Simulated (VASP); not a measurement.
Given:

```yaml
crystal:
  lattice:
    - [0.00000, 2.40963, 2.40963]
    - [2.40963, 0.00000, 2.40963]
    - [2.40963, 2.40963, 0.00000]
  atoms:
    - { symbol: B, position: [0.25612, 0.24936, 0.24682] }
    - { symbol: As, position: [0.99388, 0.00065, 0.00318] }
```

These are PBE GGA, VASP's PBE PAW potentials (set 64) (plane waves; VASP 6.6.1) values and carry that method's errors. Numerical set-up: 400 eV cut-off, 9×9×9 Γ-centred mesh, Gaussian smearing of 0.010 eV, potentials B As.

At this cut-off the stress carries a Pulay error, which pulls relaxed volumes low.

Question: Give the stress tensor in GPa (positive for a compressed cell).

Answer: 
```
-0.15  -1.03  -0.60
-1.03  -0.14   0.75
-0.60   0.75  -0.18
```
The pressure is its mean diagonal, -0.15 GPa.

The structure comes from a computed database's BAs entry; how it stands against other phases isn't given here. The cell was not relaxed at this level, atoms are displaced from their ideal sites.
